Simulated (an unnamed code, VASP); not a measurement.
# TeWS: VASP beside the unnamed code

One calculation is typed for both programs; each brings its own data sets and cutoff. How far apart do they land? The structure shown is the end of the VASP relaxation below.

Method: plane waves, with VASP 6.6.1 beside it; single point at PBE and band structure at PBE, in the unnamed code.

### Step 1. Set-up

The cell holds 3 atoms: 1 W, 1 S and 1 Te. Its edges and angles: a = 3.823 Å, b = 3.823 Å, c = 12.000 Å, α = 90.0°, β = 90.0°, γ = 120.0°. Vacuum lies along c.

### Step 2. VASP: relaxation, PBE

This run makes the geometry at which the two programs are then compared.

Lines of VASP's logs that name or quote its potential files are left out.

Input file INCAR:

```
SYSTEM = TeWS
PREC = Accurate
ENCUT = 400
EDIFF = 1E-06
NELM = 100
ISMEAR = 0
SIGMA = 0.05
LREAL = .FALSE.
ALGO = Normal
GGA = PE
NBANDS = 15
LASPH = .TRUE.
LWAVE = .FALSE.
LCHARG = .FALSE.
KPAR = 4
IBRION = 2
NSW = 60
ISIF = 2
EDIFFG = -0.01
```

Input file POSCAR:

```
TeWS
1.0
    3.8231292600      0.0000000000      0.0000000000
   -1.9115646300      3.3109270611      0.0000000000
    0.0000000000      0.0000000000     12.0000000000
W S Te
1 1 1
Direct
    0.3333333333      0.6666666667      0.5000000000
    0.6666666667      0.3333333333      0.6555341300
    0.6666666667      0.3333333333      0.3444658700
```

Input file KPOINTS:

```
Automatic mesh
0
Gamma
6 6 1
0 0 0
```

The projector-augmented-wave data sets are W, S and Te (PBE family, release 64).

On the command line:

```console
$ mpirun -np 8 vasp_std
```

Numbers of over 12 decimals in the logs are rounded to 6 here.

Log:

```text
[banner, memory and clock lines left out]
running    8 mpi-ranks, on    1 nodes
 distrk:  each k-point on    2 cores,    4 groups
 distr:  one band on    1 cores,    2 groups

 POSCAR found type information on POSCAR W S Te
 POSCAR found :  3 types and       3 ions
|                                                                             |
|           W    W    AA    RRRRR   N    N  II  N    N   GGGG   !!!           |
|           W    W   A  A   R    R  NN   N  II  NN   N  G    G  !!!           |
|           W    W  A    A  R    R  N N  N  II  N N  N  G       !!!           |
|           W WW W  AAAAAA  RRRRR   N  N N  II  N  N N  G  GGG   !            |
|           WW  WW  A    A  R   R   N   NN  II  N   NN  G    G                |
|           W    W  A    A  R    R  N    N  II  N    N   GGGG   !!!           |
|                                                                             |
|     For optimal performance we recommend to set                             |
|       NCORE = 2 up to number-of-cores-per-socket                            |
|     NCORE specifies how many cores store one orbital (NPAR=cpu/NCORE).      |
|     This setting can greatly improve the performance of VASP for DFT.       |
|     The default, NCORE=1 might be grossly inefficient on modern             |
|     multi-core architectures or massively parallel machines. Do your        |
|     Unfortunately you need to use the default for GW and RPA                |
|     calculations (for HF NCORE is supported but not extensively tested      |
|     yet).                                                                   |
|                                                                             |

 LDA part: xc-table for (Slater+PW92), standard interpolation
|                                                                             |
|           W    W    AA    RRRRR   N    N  II  N    N   GGGG   !!!           |
|           W    W   A  A   R    R  NN   N  II  NN   N  G    G  !!!           |
|           W    W  A    A  R    R  N N  N  II  N N  N  G       !!!           |
|           W WW W  AAAAAA  RRRRR   N  N N  II  N  N N  G  GGG   !            |
|           WW  WW  A    A  R   R   N   NN  II  N   NN  G    G                |
|           W    W  A    A  R    R  N    N  II  N    N   GGGG   !!!           |
|                                                                             |
|     The number of bands has been changed from the values supplied in        |
|     The orbitals not found in the WAVECAR file will be initialized with     |
|     random numbers, which is usually adequate. For correlated               |
|     calculations, however, you should redo the groundstate calculation.     |
|     I found NBANDS = 15. Now, NBANDS = 16.                                  |
|                                                                             |

 POSCAR, INCAR and KPOINTS ok, starting setup
 FFT: planning ... GRIDC
 FFT: planning ... GRID_SOFT
 FFT: planning ... GRID
 WAVECAR not read
 entering main loop
       N       E                     dE             d eps       ncg     rms          rms(c)
DAV:   1     0.771822581905E+02    0.77182E+02   -0.54796E+03   224   0.701E+02
DAV:   2    -0.125671713489E+02   -0.89749E+02   -0.83522E+02   312   0.139E+02
DAV:   3    -0.208671694026E+02   -0.83000E+01   -0.82148E+01   312   0.474E+01
DAV:   4    -0.210482776878E+02   -0.18111E+00   -0.18101E+00   288   0.822E+00
DAV:   5    -0.210515271609E+02   -0.32495E-02   -0.32494E-02   328   0.104E+00    0.124E+01
DAV:   6    -0.199099461480E+02    0.11416E+01   -0.72724E+00   336   0.172E+01    0.857E+00
DAV:   7    -0.189899778133E+02    0.91997E+00   -0.34273E+00   344   0.129E+01    0.424E+00
DAV:   8    -0.188198096937E+02    0.17017E+00   -0.43356E-01   296   0.459E+00    0.631E-01
DAV:   9    -0.188193050272E+02    0.50467E-03   -0.60010E-02   320   0.144E+00    0.533E-01
DAV:  10    -0.188182413246E+02    0.10637E-02   -0.23271E-03   328   0.276E-01    0.404E-01
DAV:  11    -0.188169153987E+02    0.13259E-02   -0.20454E-03   320   0.245E-01    0.114E-01
DAV:  12    -0.188166987988E+02    0.21660E-03   -0.40913E-04   320   0.138E-01    0.110E-01
DAV:  13    -0.188166738505E+02    0.24948E-04   -0.14687E-04   272   0.730E-02    0.605E-02
DAV:  14    -0.188166876759E+02   -0.13825E-04   -0.27501E-04   248   0.852E-02    0.403E-02
DAV:  15    -0.188167033649E+02   -0.15689E-04   -0.18133E-05   264   0.256E-02    0.372E-02
DAV:  16    -0.188167250422E+02   -0.21677E-04   -0.45491E-06   240   0.139E-02    0.239E-02
DAV:  17    -0.188167667477E+02   -0.41705E-04   -0.26215E-05   248   0.315E-02    0.872E-03
DAV:  18    -0.188167752502E+02   -0.85025E-05   -0.49560E-06   288   0.140E-02    0.913E-03
DAV:  19    -0.188167789105E+02   -0.36602E-05   -0.22613E-06   240   0.113E-02    0.419E-03
DAV:  20    -0.188167797185E+02   -0.80803E-06   -0.40511E-07   248   0.404E-03
   1 F= -.18816780E+02 E0= -.18816780E+02  d E =-.188168E+02
[...]
2 F= -.19741038E+02 E0= -.19741038E+02  d E =-.924258E+00
[...]
3 F= -.20134125E+02 E0= -.20133094E+02  d E =-.131735E+01
[...]
4 F= -.20139848E+02 E0= -.20138246E+02  d E =-.132307E+01
[...]
5 F= -.20189652E+02 E0= -.20188043E+02  d E =-.498040E-01
[...]
6 F= -.20190264E+02 E0= -.20188652E+02  d E =-.504161E-01
[...]
7 F= -.20190453E+02 E0= -.20188883E+02  d E =-.188363E-03
 trial-energy change:   -0.000188  1 .order   -0.000189   -0.000277   -0.000101
 step:   1.8818(harm=  1.8818)  dis= 0.00520  next Energy=   -20.190482 (dE=-0.218E-03)
 bond charge predicted
       N       E                     dE             d eps       ncg     rms          rms(c)
DAV:   1    -0.201904688052E+02   -0.16165E-04   -0.71119E-03   224   0.430E-01    0.465E-02
DAV:   2    -0.201904855893E+02   -0.16784E-04   -0.24711E-04   304   0.108E-01    0.376E-02
DAV:   3    -0.201904828904E+02    0.26989E-05   -0.10012E-05   296   0.253E-02    0.188E-02
DAV:   4    -0.201904822779E+02    0.61249E-06   -0.21341E-06   248   0.100E-02
   8 F= -.20190482E+02 E0= -.20188955E+02  d E =-.218002E-03
 curvature:  -0.97 expect dE=-0.104E-06 dE for cont linesearch -0.990E-08
 trial: gam=-0.00238 g(F)=  0.107E-06 g(S)=  0.000E+00 ort = 0.156E-05 (trialstep = 0.133E+01)
 search vector abs. value=  0.101E-06
 reached required accuracy - stopping structural energy minimisation
```

OUTCAR, selected parts (step 2):

```text
ion  position               nearest neighbor table
   1  0.333  0.667  0.500-   2 2.89   3 2.89   2 2.89   3 2.89   2 2.89   3 2.89
   2  0.667  0.333  0.656-   1 2.89   1 2.89   1 2.89
   3  0.667  0.333  0.344-   1 2.89   1 2.89   1 2.89

  LATTYP: Found a hexagonal cell.
 ALAT       =     3.8231292600
 C/A-ratio  =     3.1387900288

 Subroutine GETGRP returns: Found  6 space group operations
 (whereof  6 operations were pure point group operations)

The static configuration has the point symmetry C_3v.

 Found      7 irreducible k-points:

   k-points           NKPTS =      7   k-points in BZ     NKDIM =      7   number of bands    NBANDS=     16

   dimension x,y,z NGX =    28 NGY =   28 NGZ =   80
   dimension x,y,z NGXF=    56 NGYF=   56 NGZF=  160

   ENCUT  =  400.0 eV  29.40 Ry    5.42 a.u.   6.23  6.23 19.57*2*pi/ulx,y,z

   NELECT =      18.0000    total number of electrons

 k-points in reciprocal lattice and weights: Automatic mesh
   0.00000000  0.00000000  0.00000000       0.028
   0.16666667  0.00000000  0.00000000       0.167
   0.33333333  0.00000000  0.00000000       0.167
   0.50000000  0.00000000  0.00000000       0.083
   0.16666667  0.16666667  0.00000000       0.167
   0.33333333  0.16666667  0.00000000       0.333
   0.33333333  0.33333333  0.00000000       0.056

 average (electrostatic) potential at core
       1 -46.4691       2 -91.8034       3 -94.5370

 E-fermi :   0.0966

 k-point     1 :       0.0000    0.0000    0.0000
  band No.  band energies     occupation
    ...
      4      -3.6216      2.00000
      5      -3.6216      2.00000
      6      -1.7622      2.00000
      7      -1.7622      2.00000
      8      -1.3098      2.00000
      9       0.5757      0.00000
     10       1.8191      0.00000
     11       1.8191      0.00000
     12       2.3479      0.00000
     13       2.3479      0.00000
    ...

 k-point     2 :       0.1667    0.0000    0.0000
  band No.  band energies     occupation
    ...
      5      -3.4857      2.00000
      6      -2.4227      2.00000
      7      -2.0167      2.00000
      8      -1.1436      2.00000
      9       0.0477      1.83345
     10       1.4825      0.00000
     11       1.8287      0.00000
     12       1.9958      0.00000
     13       2.3364      0.00000
     14       3.9350      0.00000
    ...

 k-point     3 :       0.3333    0.0000    0.0000
  band No.  band energies     occupation
    ...
      5      -3.5017      2.00000
      6      -3.3727      2.00000
      7      -2.1434      2.00000
      8      -1.2896      2.00000
      9      -0.6513      2.00000
     10       1.1323      0.00000
     11       1.2446      0.00000
     12       2.1646      0.00000
     13       2.9850      0.00000
     14       4.4395      0.00000
    ...

  Total       -8.6887519     -8.6887519     -0.0008000     -0.0000000      0.0000000      0.0000000
  in kB      -91.6469753    -91.6469753     -0.0084387     -0.0000000      0.0000000      0.0000000
  external PRESSURE =     -61.1007964 kB  Pullay stress =       0.0000000 kB

  energy-cutoff  :      400.00
  volume of cell :      151.90
      direct lattice vectors                 reciprocal lattice vectors
     3.823129260  0.000000000  0.000000000     0.261565836  0.151015106  0.000000000
    -1.911564630  3.310927061  0.000000000     0.000000000  0.302030211  0.000000000
     0.000000000  0.000000000 12.000000000     0.000000000  0.000000000  0.083333333

 POSITION                                       TOTAL-FORCE (eV/Angst)
 -----------------------------------------------------------------------------------
     -0.00000      2.20728      6.14669         0.000000     -0.000000      0.000739
      1.91156      1.10364      7.46198        -0.000000     -0.000000      0.000464
      1.91156      1.10364      4.39133         0.000000      0.000000     -0.001203
 -----------------------------------------------------------------------------------
    total drift:                               -0.000000      0.000000      0.000664

  FREE ENERGIE OF THE ION-ELECTRON SYSTEM (eV)
  ---------------------------------------------------
  free  energy   TOTEN  =       -20.1904822779 eV

  energy  without entropy=      -20.1874276280  energy(sigma->0) =      -20.18895495

 reached required accuracy - stopping structural energy minimisation

[... 3 further parts left out ...]
```

CONTCAR:

```
TeWS
   1.00000000000000
     3.8231292600000000    0.0000000000000000    0.0000000000000000
    -1.9115646300000000    3.3109270611000001    0.0000000000000000
     0.0000000000000000    0.0000000000000000   12.0000000000000000
  W               S               Te
     1     1     1
Direct
     0.3333333332999970    0.6666666667000030    0.5122244676878949
     0.6666666667000030    0.3333333332999970    0.6218313690594772
     0.6666666667000030    0.3333333332999970    0.3659441632526280
```

This run has no spin polarisation, although W can carry a moment. The data set W keeps the semicore shell frozen, which is cheaper and a little less accurate. The run keeps the 6 symmetry operations of its start, so it cannot find a distortion of lower symmetry.

### Step 3. The unnamed code: single point, PBE

The unnamed code runs on its default PAW (the set named soft_2) files.

The same cell, functional, mesh and smearing now go to the unnamed code, which takes its cutoff from its data sets.

Input file input.yaml:

```yaml
crystal:
  lattice:
    - [3.82312926, 0.0, 0.0]
    - [-1.91156463, 3.31092706, 0.0]
    - [0.0, 0.0, 12.0]
  atoms:
    - { symbol: W, position: [0.33333333, 0.66666667, 0.51222447] }
    - { symbol: S, position: [0.66666667, 0.33333333, 0.62183137] }
    - { symbol: Te, position: [0.66666667, 0.33333333, 0.36594416] }
hamiltonian:
  xc: pbe
  pseudopotentials: { kind: paw }
kpoints:
  mp_grid: { grid: [6, 6, 1] }
scf:
  occupations: { method: gaussian, width: 0.05 }
  n_extra_bands: 4
output:
  forces: true
  eigenvalues: true
```

On the command line:

```console
$ dft run input.yaml --threads 2 --pin off --max-ram 4608MiB --backend cpu --events-out ev --progress --plain --runs-dir out
```

Log:

```text
scf.n_extra_bands = 4 over 18 filled bands (N_el = 36.0): the run solves 22 bands
Engine: dft, aarch64-unknown-linux-gnu
Pseudopotentials: kind: paw
Pseudopotential: W, paw, valence charge 14, recommended cutoff 420 eV (normal), W.paw
Pseudopotential: S, paw, valence charge 6, recommended cutoff 420 eV (normal), S.paw
Pseudopotential: Te, paw, valence charge 16, recommended cutoff 420 eV (normal), Te.paw
Functional definition: PBE
  parameter kappa = 0.804
  parameter beta = 0.066725
  exchange = pbe_x(kappa = kappa, mu = beta*pi^2/3)
  correlation = pbe_c(beta = beta)
Crystal: 3 atoms, lattice volume = 151.897 Å³
Basis set: ecut = 420 eV, 2957 PW (Γ), exchange–correlation on 54×54×162 points (8 copies of the dense FFT grid, shifted against one another)
Bands: 22, of which v1, the nominal top of the filled ones, is band 18 counted from 1 (17 counted from 0)
Symmetry: 6 space group operations
Space group: P3m1 (ITA 156), of the structure as read, at distance tolerance 5.3e-5 Å
k-points: 7 of 36 (time reversal used)
Non-local potential: W, projectors of the file, l = 0: 3, l = 1: 2, l = 2: 2, l = 3: 1
Non-local potential: S, projectors of the file, l = 0: 2, l = 1: 2, l = 2: 2
Non-local potential: Te, projectors of the file, l = 0: 2, l = 1: 2, l = 2: 2, l = 3: 2
PAW form: soft (Blöchl's): semilocal exchange-correlation on the pseudo side does not see the compensation charge
PAW one-centre angular grid: W, 590 points (default); XC on 64 Gauss nodes
PAW one-centre angular grid: S, 110 points (default); XC on 64 Gauss nodes
PAW one-centre angular grid: Te, 590 points (default); XC on 64 Gauss nodes
Initial density: superposition of atomic densities (neutral atoms: chi_scale 0, normalization atom), corrected by the library's trained network
Initial wavefunctions: pseudopotential atomic-orbital guess
Functional: x = pbe(κ = 0.804, μ = 0.219515), c = pbe(β = 0.066725)
SCF iter   1: F=—  HF=-18266.810517 eV  |F-HF|=—  |Δ(HF+E_count)|=         —  Δρ=4.28e-3  dr2=8.79e-2  ethr=1.77e-3  ⟨swp⟩=7.4  Hψ=789  notcnv=0
preconditioner: auto → LDOS  [insulator: Δε(μ)=0.465 eV  Ē_g=6.798 eV  σ=0.050 eV  W_gap=0.55  n_scr=26 (ndim 8)  ℏωp=12.8 eV  f_vac=0.477  D(μ)=1.65/eV (n_scr^D=4)  ε∞_Penn≈4.5  β→1.0]
SCF iter   2: F=—  HF=-18266.863946 eV  |F-HF|=—  |Δ(HF+E_count)|=   5.34e-2  Δρ=6.48e-3  dr2=4.00e-1  ethr=2.44e-4  ⟨swp⟩=3.7  Hψ=356  notcnv=0  defer=1  recentre
SCF iter   3: F=—  HF=-18266.808355 eV  |F-HF|=—  |Δ(HF+E_count)|=   5.56e-2  Δρ=1.89e-3  dr2=1.74e-2  ethr=2.44e-4  ⟨swp⟩=3.6  Hψ=311  notcnv=0  defer=1
SCF iter   4: F=—  HF=-18266.807718 eV  |F-HF|=—  |Δ(HF+E_count)|=   6.37e-4  Δρ=4.45e-4  dr2=4.54e-4  ethr=4.84e-5  ⟨swp⟩=1.9  Hψ=215  notcnv=0  defer=1
SCF iter   5: F=—  HF=-18266.807746 eV  |F-HF|=—  |Δ(HF+E_count)|=   2.78e-5  Δρ=1.41e-4  dr2=3.45e-5  ethr=1.26e-6  ⟨swp⟩=2.0  Hψ=203  notcnv=0  defer=1
SCF iter   6: F=—  HF=-18266.807717 eV  |F-HF|=—  |Δ(HF+E_count)|=   2.87e-5  Δρ=5.26e-5  dr2=3.26e-6  ethr=9.59e-8  ⟨swp⟩=2.1  Hψ=221  notcnv=0  defer=1
SCF iter   7: F=—  HF=-18266.807719 eV  |F-HF|=—  |Δ(HF+E_count)|=   2.20e-6  Δρ=1.09e-5  dr2=2.04e-7  ethr=9.05e-9  ⟨swp⟩=2.0  Hψ=202  notcnv=0  defer=1
SCF iter   8: F=-18266.807719 eV  HF=-18266.807719 eV  |F-HF|=2.52e-9  |Δ(HF+E_count)|=   3.32e-8  Δρ=3.40e-6  dr2=1.29e-8  ethr=2.78e-10  ⟨swp⟩=7.6  Hψ=759  notcnv=0
SCF 1 converged in 8 iterations: F = -18266.807719 eV  dr2 = 1.29e-8
  greatest PAW one-centre occupation: 1.000 electrons in one spin orbital (limit 2), on the W atom at site 0 (counted from 0), in its partial waves of l = 0
SCF converged after 8 iterations
Free energy (F): -18266.807719 eV
Harris-Foulkes:  -18266.807719 eV  (|F-HF|=2.52e-9)
Internal energy: -18266.804753 eV  (E = F + TS)
E sigma→0 (E₀):  -18266.806236 eV
Entropy (-TS):   -0.002966 eV (-0.989 meV/atom)
Fermi energy:    2.455713 eV
--- Per-component energies (eV) ---
  E_band       = -754.278685
  E_kinetic    = 728.281271
  E_local      = -9697.101349  (includes V_loc(G=0)·N_el)
  E_nonlocal   = -280.338656
  E_hartree    = 4714.769297
  E_xc         = -483.615363
  E_vxc        = -424.097505  (∫ρ·V_xc dr)
  E_paw        = -13825.367251  (= ΣΔE_a)
  E_vpaw       = -510.558341  (= ΣTr[D̂ρ^β])
  E_aug_tail   = -0.000245  (compensation charges beyond the density's cutoff)
  E_ewald      = 576.567544
  E_smearing   = -0.002966  (= −TS)
  E_closure    = -0.000000  (closes the sum)
  Σ components = -18266.807719   (vs F -18266.807719, Δ=0.00e0)
--- Forces (eV/Å), atoms counted from 1 ---
  atom   1  W      0.00000000    -0.00000000     0.00167196
  atom   2  S     -0.00000000     0.00000000     0.07910489
  atom   3  Te    -0.00000000     0.00000000    -0.08075231
  max |Σ_I F_I| component: 2.45e-5 eV/Å
--- Band table (eV; the first three rows and the last of 7) ---
  k-point 0: bands = [... 14 lower, 0.5858, 0.5858, 1.0236, 2.9376, 4.1705, 4.1705, 4.6977, 4.6977]
  k-point 1: bands = [... 14 lower, -0.0799, 0.3313, 1.1915, 2.4045, 3.8356, 4.1884, 4.3597, 4.6871]
  k-point 2: bands = [... 14 lower, -1.0407, 0.2035, 1.0521, 1.6990, 3.5008, 3.6127, 4.5236, 5.3479]
  k-point 6: bands = [... 14 lower, -1.3889, -0.5653, 0.9513, 1.6745, 2.4350, 4.2987, 4.8235, 5.3313]
```

Elapsed: 2.7 s, on 2 threads of Arm Neoverse N1, shared host; peak memory 0.36 GiB.

In the SCF lines HF is the Harris–Foulkes energy and dr2 the Hartree energy of the density residual, in eV; the loop may stop once dr2 is under the threshold and the program's other checks hold. Hψ counts applications of the Hamiltonian.

### Step 4. Comparison

Known differences besides the PAW data sets themselves: the data sets hold 36 valence electrons in the unnamed code (default PAW (the set named soft_2) files) and 18 in VASP; the cutoff is 420 eV in the unnamed code and 400 eV in VASP. Total energies have different zeros and are not compared.

At this near-relaxed geometry the largest component of a force difference is 80 meV/Å.

### Step 5. Further runs

The difference is large enough to ask for its cause, so further runs change the set-up of one program at a time, as the table lists.

```
                                        run  r.m.s. force difference (meV/Å)
                                   as above                               37
   unnamed's larger PAW set (cutoff 880 eV)                               41
norm-conserving potentials (cutoff 1120 eV)                               39
```

Wall times of the further runs, in the table's order: the unnamed code 10 s and the unnamed code 11 s, on 2 threads of Arm Neoverse N1, shared host.

(Continued in part 2 of 2.)

[Lines on the potential files, build, host, timing and source positions are cut from VASP's logs without a mark.]

[Logs are printed without paths, hosts, clocks, repeated set-up lines and the standing remarks that a program may print on its own settings, such as how far it seeks lower states.]

[Hosts, paths, dates, database ids (printed as entryN), source tags and the programs' standing remarks are cut or masked in the printed files.]
